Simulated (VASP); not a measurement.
Computed with PBE GGA, VASP's PBE PAW potentials (set 64) (plane waves; VASP).

Input for VASP

### INCAR
```
# general
SYSTEM  = Al35ScN36
PREC    = Normal
ENCUT   = 400
LREAL   = Auto
LASPH   = .TRUE.
ISYM    = 0
NELECT  = 294.0

# electronic loop
EDIFF   = 1E-5
NELM    = 100
NELMIN  = 4
ALGO    = Fast
LMAXMIX = 4

# smearing
ISMEAR  = 0
SIGMA   = 0.05

# functional
GGA     = PE

# ions
IBRION  = 2
NSW     = 60
ISIF    = 2
EDIFFG  = -0.03

# output
LWAVE   = .FALSE.
LCHARG  = .FALSE.
```

**POSCAR**
```
Al35ScN36
1.0
  4.6932676572  -8.1289780182   0.0000000000
  4.6932676572   8.1289780182   0.0000000000
  0.0000000000   0.0000000000  10.0192026154
Al N Sc
35 36 1
Cartesian
  1.5644209880  -0.9032188766   2.5048006538
  1.5644209880   0.9032188766   0.0000000000
  1.5644209880  -0.9032188766   7.5144019615
  1.5423954829   0.9239071256   5.0018163873
  3.0852602925   1.8317026168   2.4609165464
  3.1288466692   3.6128836353   0.0000000000
  3.1433676394   1.7669553069   7.4996436761
  3.1173481635   3.6074047041   5.0575932882
  4.6932676572   4.5161025119   2.5048006538
  4.6932676572   6.3225402650   0.0000000000
  4.6932676572   4.5161025119   7.5144019615
  4.6932676572   6.3225402650   5.0096013077
  3.1288466692  -3.6128836353   2.5048006538
  3.1288419760  -1.8064377532   0.0000000000
  3.1288466692  -3.6128836353   7.5144019615
  3.1192489369  -1.8513910016   4.9854249718
  4.7179542451  -0.8930820410   2.5459695574
  4.6932676572   0.9032270056   0.0000000000
  4.6444248207  -0.8922447563   7.5508017247
  6.3005663385   1.8016823010   2.4939197998
  6.2576886452   3.6128836353   0.0000000000
  6.2100848313   1.8267439402   7.5437181484
  6.2454439099   3.5874643210   4.9857355671
  4.6932676572  -6.3225402650   2.5048006538
  4.6932676572  -4.5161025119   0.0000000000
  4.6932676572  -6.3225402650   7.5144019615
  4.6932676572  -4.5161025119   5.0096013077
  6.2576886452  -3.6128836353   2.5048006538
  6.2576933384  -1.8064377532   0.0000000000
  6.2576886452  -3.6128836353   7.5144019615
  6.2362357187  -1.8111037865   4.9825494606
  7.8221143264  -0.9032188766   2.5048006538
  7.8221143264   0.9032188766   0.0000000000
  7.8221143264  -0.9032188766   7.5144019615
  7.8270234844   0.9199157974   5.0105130551
  1.5644209880  -0.9032188766   4.4184683534
  1.5644209880   0.9032188766   1.9136676995
  1.5644209880  -0.9032188766   9.4280696611
  1.5644209880   0.9032188766   6.9232690072
  3.1335446301   1.8007312106   4.3717989076
  3.1288466692   3.6128836353   1.9136676995
  3.1288419760   1.8064377532   9.4280696611
  3.1288466692   3.6128836353   6.9232690072
  4.6932676572   4.5161025119   4.4184683534
  4.6932676572   6.3225402650   1.9136676995
  4.6932676572   4.5161025119   9.4280696611
  4.6932676572   6.3225402650   6.9232690072
  3.1288466692  -3.6128836353   4.4184683534
  3.1288419760  -1.8064377532   1.9136676995
  3.1288466692  -3.6128836353   9.4280696611
  3.1288419760  -1.8064377532   6.9232690072
  4.6744007212  -0.8759461553   4.3896631459
  4.6719743018   0.8804252222   1.8883692129
  4.6932676572  -0.9032270056   9.4280696611
  4.7170062050   0.9009021178   6.9434577005
  6.2310261916   1.7641345516   4.4250910463
  6.2576886452   3.6128836353   1.9136676995
  6.2576933384   1.8064377532   9.4280696611
  6.2576886452   3.6128836353   6.9232690072
  4.6932676572  -6.3225402650   4.4184683534
  4.6932676572  -4.5161025119   1.9136676995
  4.6932676572  -6.3225402650   9.4280696611
  4.6932676572  -4.5161025119   6.9232690072
  6.2576886452  -3.6128836353   4.4184683534
  6.2576933384  -1.8064377532   1.9136676995
  6.2576886452  -3.6128836353   9.4280696611
  6.2576933384  -1.8064377532   6.9232690072
  7.8221143264  -0.9032188766   4.4184683534
  7.8221143264   0.9032188766   1.9136676995
  7.8221143264  -0.9032188766   9.4280696611
  7.8221143264   0.9032188766   6.9232690072
  4.6690363163   0.9401244368   5.0022071362
```

### KPOINTS
```
Automatic mesh
0
Gamma
1 1 1
0 0 0
```

POTCAR, in this order: Al N Sc_sv (PBE.64 set). Program: vasp_gam.

The resulting files:

**OSZICAR**
```
...
RMM:  11    -0.546952452314E+03   -0.13555E-04   -0.24470E-04   378   0.317E-02    0.208E-02
RMM:  12    -0.546952454883E+03   -0.25689E-05   -0.56562E-05   302   0.232E-02
   2 F= -.54695245E+03 E0= -.54695239E+03  d E =-.118502E+01
       N       E                     dE             d eps       ncg     rms          rms(c)
DAV:   1    -0.547167739326E+03   -0.21529E+00   -0.86812E+01   408   0.236E+01    0.235E+00
RMM:   2    -0.547203602189E+03   -0.35863E-01   -0.17289E+00   414   0.522E+00    0.296E+00
RMM:   3    -0.547250633465E+03   -0.47031E-01   -0.56127E-01   445   0.192E+00    0.196E+00
RMM:   4    -0.547238157192E+03    0.12476E-01   -0.71364E-02   499   0.704E-01    0.138E+00
RMM:   5    -0.547236274735E+03    0.18825E-02   -0.47880E-02   487   0.445E-01    0.536E-01
RMM:   6    -0.547234099591E+03    0.21751E-02   -0.97664E-03   445   0.217E-01    0.282E-01
RMM:   7    -0.547234155939E+03   -0.56349E-04   -0.14220E-03   490   0.983E-02    0.176E-01
RMM:   8    -0.547234180689E+03   -0.24750E-04   -0.31941E-04   397   0.385E-02    0.119E-01
RMM:   9    -0.547234168879E+03    0.11810E-04   -0.11013E-04   339   0.312E-02    0.183E-02
RMM:  10    -0.547234168826E+03    0.52471E-07   -0.67996E-05   302   0.257E-02
   3 F= -.54723417E+03 E0= -.54723399E+03  d E =-.146673E+01
       N       E                     dE             d eps       ncg     rms          rms(c)
DAV:   1    -0.547246937362E+03   -0.12768E-01   -0.30239E+01   408   0.175E+01    0.134E+00
RMM:   2    -0.547402533729E+03   -0.15560E+00   -0.18291E+00   474   0.363E+00    0.136E+00
RMM:   3    -0.547414551598E+03   -0.12018E-01   -0.19801E-01   456   0.104E+00    0.102E+00
RMM:   4    -0.547407521337E+03    0.70303E-02   -0.36315E-02   480   0.450E-01    0.590E-01
RMM:   5    -0.547408196532E+03   -0.67519E-03   -0.19057E-02   464   0.281E-01    0.287E-01
RMM:   6    -0.547407165488E+03    0.10310E-02   -0.43473E-03   474   0.143E-01    0.112E-01
RMM:   7    -0.547407195079E+03   -0.29591E-04   -0.89931E-04   474   0.603E-02    0.630E-02
RMM:   8    -0.547407197556E+03   -0.24778E-05   -0.26347E-04   404   0.485E-02    0.244E-02
RMM:   9    -0.547407198607E+03   -0.10509E-05   -0.15916E-04   353   0.280E-02    0.725E-03
RMM:  10    -0.547407202236E+03   -0.36286E-05   -0.45922E-05   282   0.246E-02
   4 F= -.54740720E+03 E0= -.54740719E+03  d E =-.173033E+00
       N       E                     dE             d eps       ncg     rms          rms(c)
DAV:   1    -0.547409021460E+03   -0.18229E-02   -0.64586E-01   440   0.252E+00    0.235E-01
RMM:   2    -0.547411987055E+03   -0.29656E-02   -0.35571E-02   466   0.514E-01    0.158E-01
RMM:   3    -0.547412302722E+03   -0.31567E-03   -0.53349E-03   445   0.165E-01    0.967E-02
RMM:   4    -0.547412230746E+03    0.71975E-04   -0.58652E-04   442   0.702E-02    0.455E-02
RMM:   5    -0.547412238003E+03   -0.72571E-05   -0.22382E-04   372   0.472E-02    0.162E-02
RMM:   6    -0.547412241214E+03   -0.32108E-05   -0.60061E-05   295   0.299E-02
   5 F= -.54741224E+03 E0= -.54741222E+03  d E =-.178072E+00
       N       E                     dE             d eps       ncg     rms          rms(c)
DAV:   1    -0.547424845034E+03   -0.12607E-01   -0.67762E+00   384   0.789E+00    0.546E-01
RMM:   2    -0.547440093466E+03   -0.15248E-01   -0.20805E-01   440   0.141E+00    0.328E-01
RMM:   3    -0.547442260021E+03   -0.21666E-02   -0.35776E-02   445   0.475E-01    0.196E-01
RMM:   4    -0.547441894247E+03    0.36577E-03   -0.51487E-03   478   0.180E-01    0.120E-01
RMM:   5    -0.547441849751E+03    0.44496E-04   -0.12465E-03   448   0.830E-02    0.452E-02
RMM:   6    -0.547441875413E+03   -0.25662E-04   -0.32197E-04   418   0.466E-02    0.211E-02
RMM:   7    -0.547441880305E+03   -0.48924E-05   -0.83781E-05   309   0.293E-02
   6 F= -.54744188E+03 E0= -.54744186E+03  d E =-.296391E-01
       N       E                     dE             d eps       ncg     rms          rms(c)
DAV:   1    -0.547442113741E+03   -0.23833E-03   -0.54184E-01   432   0.223E+00    0.154E-01
RMM:   2    -0.547443333479E+03   -0.12197E-02   -0.16558E-02   436   0.398E-01    0.827E-02
RMM:   3    -0.547443537459E+03   -0.20398E-03   -0.31073E-03   429   0.140E-01    0.491E-02
RMM:   4    -0.547443524321E+03    0.13137E-04   -0.47332E-04   439   0.582E-02    0.306E-02
RMM:   5    -0.547443522040E+03    0.22818E-05   -0.11193E-04   369   0.352E-02    0.136E-02
RMM:   6    -0.547443525874E+03   -0.38341E-05   -0.46794E-05   284   0.210E-02
   7 F= -.54744353E+03 E0= -.54744351E+03  d E =-.312847E-01
       N       E                     dE             d eps       ncg     rms          rms(c)
DAV:   1    -0.547445717613E+03   -0.21956E-02   -0.17686E+00   392   0.412E+00    0.279E-01
RMM:   2    -0.547450756329E+03   -0.50387E-02   -0.63758E-02   445   0.761E-01    0.123E-01
RMM:   3    -0.547451431308E+03   -0.67498E-03   -0.10617E-02   441   0.248E-01    0.874E-02
RMM:   4    -0.547451426319E+03    0.49886E-05   -0.16264E-03   468   0.965E-02    0.516E-02
RMM:   5    -0.547451426195E+03    0.12432E-06   -0.39113E-04   428   0.523E-02    0.184E-02
RMM:   6    -0.547451438602E+03   -0.12407E-04   -0.13829E-04   337   0.325E-02    0.922E-03
RMM:   7    -0.547451441385E+03   -0.27829E-05   -0.34361E-05   267   0.207E-02
   8 F= -.54745144E+03 E0= -.54745142E+03  d E =-.791551E-02
       N       E                     dE             d eps       ncg     rms          rms(c)
DAV:   1    -0.547451467265E+03   -0.28663E-04   -0.70329E-02   456   0.819E-01    0.551E-02
RMM:   2    -0.547451678974E+03   -0.21171E-03   -0.26148E-03   450   0.153E-01    0.245E-02
RMM:   3    -0.547451705724E+03   -0.26749E-04   -0.40961E-04   403   0.484E-02    0.179E-02
RMM:   4    -0.547451705396E+03    0.32742E-06   -0.62273E-05   285   0.272E-02
   9 F= -.54745171E+03 E0= -.54745168E+03  d E =-.817952E-02
       N       E                     dE             d eps       ncg     rms          rms(c)
DAV:   1    -0.547453480246E+03   -0.17745E-02   -0.65538E-01   376   0.230E+00    0.139E-01
RMM:   2    -0.547454553755E+03   -0.10735E-02   -0.14234E-02   422   0.439E-01    0.821E-02
RMM:   3    -0.547454821145E+03   -0.26739E-03   -0.36963E-03   424   0.150E-01    0.601E-02
RMM:   4    -0.547454824933E+03   -0.37882E-05   -0.68199E-04   442   0.665E-02    0.303E-02
RMM:   5    -0.547454823243E+03    0.16897E-05   -0.15506E-04   387   0.373E-02    0.118E-02
RMM:   6    -0.547454829259E+03   -0.60154E-05   -0.66254E-05   299   0.231E-02
  10 F= -.54745483E+03 E0= -.54745480E+03  d E =-.312386E-02
       N       E                     dE             d eps       ncg     rms          rms(c)
DAV:   1    -0.547454856634E+03   -0.33391E-04   -0.16156E-01   408   0.114E+00    0.679E-02
RMM:   2    -0.547455141657E+03   -0.28502E-03   -0.36656E-03   432   0.215E-01    0.402E-02
RMM:   3    -0.547455203894E+03   -0.62237E-04   -0.85781E-04   423   0.727E-02    0.272E-02
RMM:   4    -0.547455203512E+03    0.38236E-06   -0.16231E-04   358   0.355E-02    0.166E-02
RMM:   5    -0.547455203859E+03   -0.34720E-06   -0.48835E-05   285   0.251E-02
  11 F= -.54745520E+03 E0= -.54745518E+03  d E =-.349846E-02
       N       E                     dE             d eps       ncg     rms          rms(c)
DAV:   1    -0.547455008372E+03    0.19514E-03   -0.46404E-01   384   0.210E+00    0.132E-01
RMM:   2    -0.547456504001E+03   -0.14956E-02   -0.17559E-02   449   0.393E-01    0.630E-02
RMM:   3    -0.547456739991E+03   -0.23599E-03   -0.29442E-03   448   0.126E-01    0.461E-02
RMM:   4    -0.547456746807E+03   -0.68162E-05   -0.43845E-04   412   0.544E-02    0.289E-02
RMM:   5    -0.547456746675E+03    0.13256E-06   -0.14822E-04   382   0.377E-02    0.918E-03
RMM:   6    -0.547456750924E+03   -0.42493E-05   -0.48230E-05   289   0.210E-02
  12 F= -.54745675E+03 E0= -.54745673E+03  d E =-.154706E-02
```

**OUTCAR**
```
------------------------ aborting loop because EDIFF is reached ----------------------------------------
  FORCE on cell =-STRESS in cart. coord.  units (eV):
  Direction    XX          YY          ZZ          XY          YZ          ZX
  --------------------------------------------------------------------------------------
  Total      -14.0763158    -13.8636839    -46.0866552     -0.0177874     -0.0099526      0.0036815
  in kB      -29.5002133    -29.0545934    -96.5853695     -0.0372777     -0.0208580      0.0077155
  external PRESSURE =     -51.7133921 kB  Pullay stress =       0.0000000 kB
  volume of cell :      764.49
      direct lattice vectors                 reciprocal lattice vectors
     4.693267657 -8.128978018  0.000000000     0.106535582 -0.061508347  0.000000000
     4.693267657  8.128978018  0.000000000     0.106535582  0.061508347  0.000000000
     0.000000000  0.000000000 10.019202615     0.000000000  0.000000000  0.099808342
  FREE ENERGIE OF THE ION-ELECTRON SYSTEM (eV)
  ---------------------------------------------------
  free  energy   TOTEN  =      -547.4567509239 eV

  energy  without entropy=     -547.4567026361  energy(sigma->0) =     -547.45672678

 reached required accuracy - stopping structural energy minimisation
```
(Selected blocks of OUTCAR.)

File CONTCAR:
```
Al35ScN36
   1.00000000000000
     4.6932676571999998   -8.1289780181999998    0.0000000000000000
     4.6932676571999998    8.1289780181999998    0.0000000000000000
     0.0000000000000000    0.0000000000000000   10.0192026153999993
  Al              N               Sc
    35    36     1
Direct
     0.2219962117753053    0.1106801702042027    0.2486774442394102
     0.1100039606259697    0.2205562794321186    0.9988201922081723
     0.2220083064467575    0.1107792408747504    0.7486110596812953
     0.1075834102989653    0.2195273859840553    0.4990139325045218
     0.2173893670414483    0.4419338949667080    0.2456782744332304
     0.1099981194663151    0.5560086499108078    0.9988283612716100
     0.2207384917709652    0.4435494101522581    0.7528620127105019
     0.1075397716703252    0.5541431397566339    0.4990470662512977
     0.2220255631238916    0.7776764945495620    0.2487089246514904
     0.1110618315706995    0.8887188947872803    0.9988906209146518
     0.2220548047030407    0.7774037659352565    0.7486127609176091
     0.1108246658404365    0.8884376189073002    0.4987385977465721
     0.5553817201070943    0.1108722172567163    0.2492753763776901
     0.4438462363702961    0.2205782020211502    0.9988248104799963
     0.5556926239181740    0.1108809972368521    0.7490016091935656
     0.4450041893796334    0.2196887852623544    0.4991341433479458
     0.5575192403000427    0.4419572121511309    0.2458631773666253
     0.4442641605198351    0.5553504385807415    0.9991880813284508
     0.5557508149579881    0.4434416173316886    0.7528656211309089
     0.5576242503708144    0.7818358131586837    0.2458965025095651
     0.4438895111603598    0.8896857358486664    0.9989257102436895
     0.5558675571642299    0.7784329496532190    0.7528534455170677
     0.4450098338810457    0.8914123759036190    0.4991217095021834
     0.8886877834005109    0.1107835581998017    0.2491295092673585
     0.7777675164420496    0.2221754414440917    0.9990467612758660
     0.8884531782930717    0.1109847586786863    0.7488046089514532
     0.7774310254042162    0.2218133402048081    0.4982546175425883
     0.8886666323318795    0.4444269836393771    0.2492364157391510
     0.7790970616251667    0.5559675217498868    0.9989921358248585
     0.8883225724266379    0.4437893404803894    0.7488921507329184
     0.7793613483291617    0.5542756462534779    0.4991584040222601
     0.8889569190539708    0.7777427520467879    0.2488109496373541
     0.7791262026076682    0.8897480805251099    0.9988580985683032
     0.8886743054457362    0.7774478219092369    0.7487916089509833
     0.7794221481130434    0.8912882896034822    0.4991501479168259
     0.2221263677324016    0.1111741244015884    0.4423633807880519
     0.1099518414604042    0.2199237890174504    0.1905015253692248
     0.2219010552394970    0.1104889979731365    0.9412504922888102
     0.1108777401248381    0.2220824528303495    0.6923370839579570
     0.2032618188073083    0.4347011154237179    0.4356144327307945
     0.1098853690620302    0.5564740124166518    0.1904813121557744
     0.2204628491316923    0.4435015407983144    0.9454346905283608
     0.1107842297063990    0.5550286239468785    0.6923563251107004
     0.2221547194199889    0.7770267174940988    0.4423465513604694
     0.1109979915154690    0.8886487140734449    0.1919903706048167
     0.2219763657196900    0.7779079601326480    0.9412224994555470
     0.1109008358115898    0.8884892100008885    0.6914791962752953
     0.5554064087355424    0.1107323600159820    0.4418385933359187
     0.4432844445239414    0.2200273649132620    0.1905182323149563
     0.5560372868098581    0.1112390699087767    0.9413779063750984
     0.4443885772017722    0.2219803771640674    0.6923943095024806
     0.5641393349663096    0.4349633710725347    0.4358610203721094
     0.4441287684647789    0.5551948409213912    0.1962535482093768
     0.5562025912954157    0.4434958809090324    0.9454235953405791
     0.4440586348781412    0.5551049272811784    0.7053024576200554
     0.5641172793136623    0.7951770886373977    0.4358941763393888
     0.4433480717861621    0.8896047935725356    0.1906132763210411
     0.5562245728939798    0.7791131421702681    0.9454116363552667
     0.4444415920772543    0.8884610302517150    0.6923992708235884
     0.8882190065948071    0.1105917757012369    0.4417417620390968
     0.7777139259637628    0.2221383088927533    0.1920300718534416
     0.8885247785328704    0.1112551839049282    0.9412207987919466
     0.7775030677975048    0.2219019334754596    0.6913474258548282
     0.8882740796664800    0.4438330895088189    0.4417925997990759
     0.7794943472738486    0.5564838604604389    0.1906558939665346
     0.8884559910007491    0.4438817295338952    0.9412872843401925
     0.7771817697309396    0.5550971795204530    0.6924495626532280
     0.8880774630546412    0.7771476787232093    0.4424381912978298
     0.7795848076880471    0.8896052012992413    0.1905281106877831
     0.8892475196204864    0.7778710088746351    0.9414369836495403
     0.7773122933640900    0.8884804526543868    0.6924328682004387
     0.4436278670968981    0.5548482675223403    0.4936257203725276
```

At this cut-off the stress carries a Pulay error, which pulls relaxed volumes low. The cell is charged, with a uniform compensating background. The supercell is sampled at Γ alone, which is coarse: total energies, pressure and levels can be off, energies of defects by several tenths of an eV.

The cell is a supercell with a defect, built from AlN (wurtzite): Sc_Al, charge +2. The run is not spin-polarised, so no state with unpaired spins was tried.
